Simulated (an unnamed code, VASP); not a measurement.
# Cross-check of SnTe between VASP and the unnamed code

One calculation is typed for both programs; each brings its own data sets. How far apart do they land? The cell is taken from a series of runs on this material, whose earlier steps may have relaxed, scaled, displaced or heated it; both programs get it as it stands.

Program: the unnamed code. Level of theory: plane waves, with VASP 6.6.1 beside it; HSE06. Results are calculated unless marked as measured.

## (1) The structure

The cell holds 12 atoms: 6 Sn and 6 Te. Its edges and angles: a = 4.652 Å, b = 4.501 Å, c = 53.500 Å, α = 90.0°, β = 90.0°, γ = 90.0°. Vacuum lies along c.

As a file:

```cif
data_structure
_symmetry_space_group_name_H-M 'P 1'
_symmetry_Int_Tables_number 1
_cell_length_a 4.6517
_cell_length_b 4.5013
_cell_length_c 53.5000
_cell_angle_alpha 90.000
_cell_angle_beta 90.000
_cell_angle_gamma 90.000
_cell_volume 1120.20
loop_
_atom_site_label
_atom_site_type_symbol
_atom_site_fract_x
_atom_site_fract_y
_atom_site_fract_z
_atom_site_occupancy
Sn1 Sn 0.07945 0.25000 0.35863 1
Sn2 Sn 0.57905 0.75000 0.41452 1
Sn3 Sn 0.92402 0.75000 0.52927 1
Sn4 Sn 0.42402 0.25000 0.47073 1
Sn5 Sn 0.07905 0.25000 0.58548 1
Sn6 Sn 0.57945 0.75000 0.64137 1
Te7 Te 0.52054 0.75000 0.35949 1
Te8 Te 0.01861 0.25000 0.41315 1
Te9 Te 0.48833 0.25000 0.52562 1
Te10 Te 0.98833 0.75000 0.47438 1
Te11 Te 0.51861 0.75000 0.58685 1
Te12 Te 0.02054 0.25000 0.64051 1
```

## (2) the unnamed code: single point, HSE06

The unnamed code runs on its PAW soft_1 files.

A single point takes one fixed geometry, so differences don't come from the geometry; what else differs is listed under the comparison.

File input.yaml:

```yaml
crystal:
  lattice:
    - [4.6516617179, 0.0, 0.0]
    - [0.0, 4.5012609726, 0.0]
    - [0.0, 0.0, 53.5]
  atoms:
    - { symbol: Sn, position: [0.0794485047, 0.25, 0.3586322393] }
    - { symbol: Sn, position: [0.5790509245, 0.75, 0.4145226432] }
    - { symbol: Te, position: [0.5205384557, 0.75, 0.359492056] }
    - { symbol: Te, position: [0.0186134616, 0.25, 0.4131505321] }
    - { symbol: Sn, position: [0.9240220555, 0.75, 0.5292745012] }
    - { symbol: Sn, position: [0.4240220555, 0.25, 0.4707254988] }
    - { symbol: Te, position: [0.488326598, 0.25, 0.525615315] }
    - { symbol: Te, position: [0.988326598, 0.75, 0.474384685] }
    - { symbol: Sn, position: [0.0790509245, 0.25, 0.5854773568] }
    - { symbol: Sn, position: [0.5794485047, 0.75, 0.6413677607] }
    - { symbol: Te, position: [0.5186134616, 0.75, 0.5868494679] }
    - { symbol: Te, position: [0.0205384557, 0.25, 0.640507944] }
  periodic: [true, true, false]
kpoints:
  mp_grid: { grid: [4, 4, 1] }
  band_path:
    path:
      - [0.0, 0.0, 0.0]
      - [0.5, 0.0, 0.0]
      - [0.5, 0.5, 0.0]
      - [0.0, 0.5, 0.0]
      - [0.4, 0.0, 0.0]
      - [0.15, 0.0, 0.0]
    npoints: 1
hamiltonian:
  xc: hse06
  pseudopotentials: { kind: paw, paw: { folder: soft_1 } }
scf:
  occupations: { method: fixed }
  n_extra_bands: 8
output:
  eigenvalues: true
```

On the command line:

```sh
$ dft run input.yaml --threads 3 --pin off --max-ram 92160MiB --backend cuda --events-out ev --progress --plain --runs-dir out --devices 1 --max-vram 13GiB
```

Numbers of over 12 decimals in the logs are rounded to 6 here.

Log:

```text
scf.n_extra_bands = 8 over 90 filled bands (N_el = 180.0): the run solves 98 bands
GPUs: using 1 of 1 available (devices: 1).
Engine: dft, x86_64-unknown-linux-gnu
Pseudopotentials: kind: paw
Pseudopotential: Sn, paw, valence charge 14, recommended cutoff 420 eV (normal), soft_1/Sn.paw
Pseudopotential: Te, paw, valence charge 16, recommended cutoff 420 eV (normal), soft_1/Te.paw
Functional definition: HSE06
  parameter a = 0.25
  parameter omega = 0.11/bohr
  exchange = pbe_x - a*pbe_x_sr(omega) + a*exact_x_sr(omega)
  correlation = pbe_c
davidson cushion auto → on  (no smearing: the cushion is to keep the highest requested band from converging to the state above it; pin scf.eigensolver.cushion to override)
device memory: the entry about to start is reckoned to put 6.5 GiB on a device that reports 44.0 GiB free (of which the cap on the GPU budget leaves the run 13.0 GiB)
GPU FFT provider: cuFFT
GPU libraries: cuBLAS 13.8.2, cuFFT 12.4.0, cuSOLVER 12.3.4
Crystal: 12 atoms, lattice volume = 1120.201 Å³
Basis set: ecut = 420 eV, 21915 PW (Γ)
Bands: 98, of which v1, the nominal top of the filled ones, is band 90 counted from 1 (89 counted from 0)
Symmetry: 4 space group operations
Space group: Pmn21 (ITA 31), of the structure as read, at distance tolerance 1.0e-4 Å
k-points: 9 of 16 (time reversal used)
Non-local potential: Sn, projectors of the file, l = 0: 2, l = 1: 2, l = 2: 2, l = 3: 1
Non-local potential: Te, projectors of the file, l = 0: 2, l = 1: 2, l = 2: 2, l = 3: 1
PAW form: soft (Blöchl's): semilocal exchange-correlation on the pseudo side does not see the compensation charge
PAW frozen core: Sn, regenerated for the run's functional, and the local potential with it (the file was generated under x = pbe(κ = 0.804, μ = 0.219515), c = pbe(β = 0.066725))
PAW frozen core: Te, regenerated for the run's functional, and the local potential with it (the file was generated under x = pbe(κ = 0.804, μ = 0.219515), c = pbe(β = 0.066725))
PAW one-centre angular grid: Sn, 590 points (default); XC on 64 Gauss nodes
PAW one-centre angular grid: Te, 590 points (default); XC on 64 Gauss nodes
Initial density: superposition of atomic densities (neutral atoms: chi_scale 0, normalization atom)
Initial wavefunctions: pseudopotential atomic-orbital guess
GPU buffer pool allocated for 368640 grid points (all kernels)
GPU transforms: local potential and band sums: pruned to the plane-wave sphere, on 32×32×360
Functional: x = pbe(κ = 0.804, μ = 0.219515), c = pbe(β = 0.066725), warm-up for x = pbe(κ = 0.804, μ = 0.219515) + 0.25 (exact − pbe) at short range (hse, ω = 0.207870 Å⁻¹), c = pbe(β = 0.066725); HSE06 as pw.x's `hse` composes it (authors' and Libxc's form: `xc: wpbeh`)
iter 1 solved again at ethr=1.04e-3 eV; its pass at ethr=1.00e-1 eV (dr2=1.87e0 eV) is discarded
SCF iter   1: F=—  HF=-78029.411148 eV  |F-HF|=—  |Δ(HF+E_count)|=         —  Δρ=9.43e-3  dr2=1.95e0  ethr=1.04e-3  ⟨swp⟩=6.6  Hψ=4972  notcnv=0
preconditioner: auto → none  [insulator: Δε(μ)=1.145 eV  Ē_g=6.900 eV  n_scr=170 (ndim 8)  ℏωp=8.6 eV  f_vac=0.637]
SCF iter   2: F=—  HF=-78029.222916 eV  |F-HF|=—  |Δ(HF+E_count)|=   1.88e-1  Δρ=5.27e-3  dr2=2.46e0  ethr=1.04e-3  ⟨swp⟩=4.9  Hψ=2303  notcnv=0
SCF iter   3: F=—  HF=-78030.166133 eV  |F-HF|=—  |Δ(HF+E_count)|=   9.43e-1  Δρ=6.68e-3  dr2=1.78e1  ethr=1.04e-3  ⟨swp⟩=5.3  Hψ=2215  notcnv=0  recentre
iter 4 solved again at ethr=8.22e-5 eV; its pass at ethr=1.04e-3 eV (dr2=1.48e-1 eV) is discarded
SCF iter   4: F=—  HF=-78029.022929 eV  |F-HF|=—  |Δ(HF+E_count)|=    1.14e0  Δρ=2.93e-3  dr2=1.52e-1  ethr=8.22e-5  ⟨swp⟩=3.4  Hψ=4025  notcnv=0
SCF iter   5: F=—  HF=-78029.026297 eV  |F-HF|=—  |Δ(HF+E_count)|=   3.37e-3  Δρ=7.32e-4  dr2=1.12e-2  ethr=8.22e-5  ⟨swp⟩=3.3  Hψ=1984  notcnv=0  defer=2
SCF iter   6: F=—  HF=-78029.025846 eV  |F-HF|=—  |Δ(HF+E_count)|=   4.51e-4  Δρ=3.75e-4  dr2=1.57e-3  ethr=6.24e-6  ⟨swp⟩=4.0  Hψ=2227  notcnv=0
SCF iter   7: F=—  HF=-78029.025699 eV  |F-HF|=—  |Δ(HF+E_count)|=   1.47e-4  Δρ=2.07e-4  dr2=2.98e-4  ethr=8.71e-7  ⟨swp⟩=4.0  Hψ=2266  notcnv=0
SCF iter   8: F=-78029.025697 eV  HF=-78029.025703 eV  |F-HF|=5.05e-6  |Δ(HF+E_count)|=   3.70e-6  Δρ=7.73e-5  dr2=4.00e-5  ethr=1.65e-7  ⟨swp⟩=3.1  Hψ=2327  notcnv=0
SCF 1 stopped early in 8 iterations: F = -78029.025697 eV  dr2 = 4.00e-5
  greatest PAW one-centre occupation: 0.998 electrons in one spin orbital (limit 2), on the Te atom at site 10 (counted from 0), in its partial waves of l = 2
GPU FFT provider: cuFFT
GPU libraries: cuBLAS 13.8.2, cuFFT 12.4.0, cuSOLVER 12.3.4
Initial density: handed on by an earlier stage of this run
Initial wavefunctions: those handed on with the density
GPU buffer pool allocated for 368640 grid points (all kernels)
GPU transforms: local potential and band sums: pruned to the plane-wave sphere, on 32×32×360
[...]
Frozen-core exchange: fock
[...]
preconditioner: auto → none  [insulator: Δε(μ)=1.275 eV  Ē_g=7.749 eV  n_scr=170 (ndim 8)  ℏωp=8.6 eV  f_vac=0.642]
[...]
SCF iter   4: F=—  HF=-78080.119338 eV  |F-HF|=—  |Δ(HF+E_count)|=   1.39e-3  Δρ=9.19e-5  dr2=5.33e-4  ethr=2.22e-7  ⟨swp⟩=4.7  Hψ=3469  notcnv=0
SCF iter   5: F=—  HF=-78080.120817 eV  |F-HF|=—  |Δ(HF+E_count)|=   1.48e-3  Δρ=1.04e-4  dr2=1.73e-4  ethr=1.76e-7  ⟨swp⟩=4.7  Hψ=2694  notcnv=0
SCF iter   6: F=-78080.120770 eV  HF=-78080.120775 eV  |F-HF|=5.63e-6  |Δ(HF+E_count)|=   4.12e-5  Δρ=2.52e-5  dr2=2.74e-5  ethr=8.61e-8  ⟨swp⟩=3.0  Hψ=2101  notcnv=0
SCF 2 stopped early in 6 iterations: F = -78080.120770 eV  dr2 = 2.74e-5
  greatest PAW one-centre occupation: 0.998 electrons in one spin orbital (limit 2), on the Te atom at site 3 (counted from 0), in its partial waves of l = 2
hybrid outer 1: dexx = +4.719e-2 eV, tail = 4.85e-4 eV
GPU FFT provider: cuFFT
GPU libraries: cuBLAS 13.8.2, cuFFT 12.4.0, cuSOLVER 12.3.4
GPU buffer pool allocated for 368640 grid points (all kernels)
GPU transforms: local potential and band sums: pruned to the plane-wave sphere, on 32×32×360
Exchange kernel: α = 0.2500, screened, ω = 0.2079 Å⁻¹, Wigner–Seitz truncation, v(0) = 1044.2924 eV·Å³, q-mesh 4×4×1, nearest image of the exchange supercell L = 18.01 Å, pair-density grid 24×24×225, without the augmentation charges, whose exchange is taken in its separable form by FFT convolution over the k-point mesh (sized by the pseudopotential files, 32×32×360 at the most), smooth part of the exact exchange by density-matrix convolution in up to 14.03 GiB of GPU memory as planned if the GPU has room (build and FFT work areas not counted)
Frozen-core exchange: fock
SCF iter   1: F=—  HF=-78080.117020 eV  |F-HF|=—  |Δ(HF+E_count)|=         —  Δρ=3.36e-5  dr2=4.14e-5  ethr=1.35e-6  ⟨swp⟩=3.0  Hψ=2101  notcnv=0
preconditioner: auto → none  [insulator: Δε(μ)=1.262 eV  Ē_g=7.740 eV  n_scr=170 (ndim 8)  ℏωp=8.6 eV  f_vac=0.642]
iter 2 solved again at ethr=1.34e-9 eV; its pass at ethr=1.74e-8 eV (dr2=2.41e-6 eV) is discarded
SCF iter   2: F=—  HF=-78080.117015 eV  |F-HF|=—  |Δ(HF+E_count)|=   5.23e-6  Δρ=1.22e-5  dr2=5.74e-6  ethr=1.34e-9  ⟨swp⟩=3.0  Hψ=4635  notcnv=0
SCF iter   3: F=—  HF=-78080.117033 eV  |F-HF|=—  |Δ(HF+E_count)|=   1.82e-5  Δρ=1.14e-5  dr2=4.47e-6  ethr=1.34e-9  ⟨swp⟩=5.4  Hψ=2812  notcnv=0  defer=4
SCF iter   4: F=—  HF=-78080.117032 eV  |F-HF|=—  |Δ(HF+E_count)|=   1.18e-6  Δρ=2.67e-6  dr2=3.15e-7  ethr=1.34e-9  ⟨swp⟩=4.0  Hψ=2362  notcnv=0
SCF iter   5: F=—  HF=-78080.117032 eV  |F-HF|=—  |Δ(HF+E_count)|=   6.05e-7  Δρ=2.03e-6  dr2=2.85e-7  ethr=1.31e-10  ⟨swp⟩=6.2  Hψ=2749  notcnv=0  defer=9
SCF iter   6: F=-78080.117032 eV  HF=-78080.117032 eV  |F-HF|=6.00e-9  |Δ(HF+E_count)|=   4.22e-8  Δρ=5.95e-7  dr2=1.71e-8  ethr=1.31e-10  ⟨swp⟩=3.1  Hψ=2011  notcnv=0
SCF 3 converged in 6 iterations: F = -78080.117032 eV  dr2 = 1.71e-8
hybrid outer 2: dexx = +1.842e-5 eV, tail = 3.85e-7 eV, Δε = 4.97e-3 eV (about 1.92e-4 eV left of the loop's levels)
device memory: the entry about to start is reckoned to put 2.8 GiB on a device that reports 44.2 GiB free (of which the cap on the GPU budget leaves the run 13.0 GiB)
NSCF: frozen V_eff on 6 k-points
hybrid SCF converged: 2 outer / 12 inner (+8 warm-up), last move |dexx| = 1.84e-5 eV, tail = 3.85e-7 eV
Stability not checked: this state was not tested for a lower state beside it, because the functional holds exact exchange (a hybrid, or Hartree-Fock), whose exchange loop this test does not read (fock_operator; see scf.lower_state_search)
Free energy (F): -78080.117028 eV
Frozen-core exchange: fock
Harris-Foulkes:  -78080.117028 eV  (|F-HF|=6.00e-9)
Internal energy: -78080.117028 eV  (E = F + TS)
E sigma→0 (E₀):  -78080.117028 eV
Fermi energy:    -4.715697 eV
--- Per-component energies (eV) ---
  E_band       = -4889.304247
  E_kinetic    = 2021.882908
  E_local      = -1050133.855910  (includes V_loc(G=0)·N_el)
  E_nonlocal   = 1241.933172
  E_hartree    = 523872.888412
  E_xc         = -1194.085587
  E_vxc        = -874.712459  (∫ρ·V_xc dr)
  E_exx        = -487.507932  (= α·E_x^exact, valence–valence)
  E_paw        = -54098.161953  (= ΣΔE_a)
  E_vpaw       = -3915.358307  (= ΣTr[D̂ρ^β])
  E_aug_tail   = 0.002346  (compensation charges beyond the density's cutoff)
  E_ewald      = 500696.318452
  E_core_change = 0.469064  (= ΣΔE_core)
  E_smearing   = -0.000000  (= −TS)
  E_closure    = -0.000000  (closes the sum)
  Σ components = -78080.117028   (vs F -78080.117028, Δ=-2.91e-11)
--- Band table (eV; the first three rows and the last of 9) ---
  k-point 0: bands = [... 86 lower, -6.1221, -5.3395, -5.1175, -5.0665, -3.4527, -2.3982, -1.6163, -1.5014, ... 4 higher]
  k-point 1: bands = [... 86 lower, -5.4670, -5.3447, -5.1120, -5.0630, -3.2037, -2.8169, -2.3791, -2.2766, ... 4 higher]
  k-point 2: bands = [... 86 lower, -5.3136, -5.3136, -5.0461, -5.0461, -3.2160, -3.2160, -2.9954, -2.9954, ... 4 higher]
  k-point 8: bands = [... 86 lower, -6.2587, -6.2587, -6.1279, -6.1279, -1.7082, -1.7082, -1.6230, -1.6230, ... 4 higher]
  the weakly bound empty levels are not read free of the cell's end (exact_exchange)
```

It took 1.9 min on 1 × NVIDIA H100 80GB HBM3 (shared by up to 6 runs) with 3 threads of AMD EPYC 7R13 (Zen 3), shared host; peak memory 3.1 GiB.

(Continued in part 2 of 2.)

[Lines on the potential files, build, host, timing and source positions are cut from VASP's logs without a mark.]

[Logs are printed without paths, hosts, clocks, repeated set-up lines and the standing remarks that a program may print on its own settings, such as how far it seeks lower states.]

[Hosts, paths, dates, database ids (printed as entryN), source tags and the programs' standing remarks are cut or masked in the printed files.]

[VASP runs that did not converge can be left out without a line of their own.]
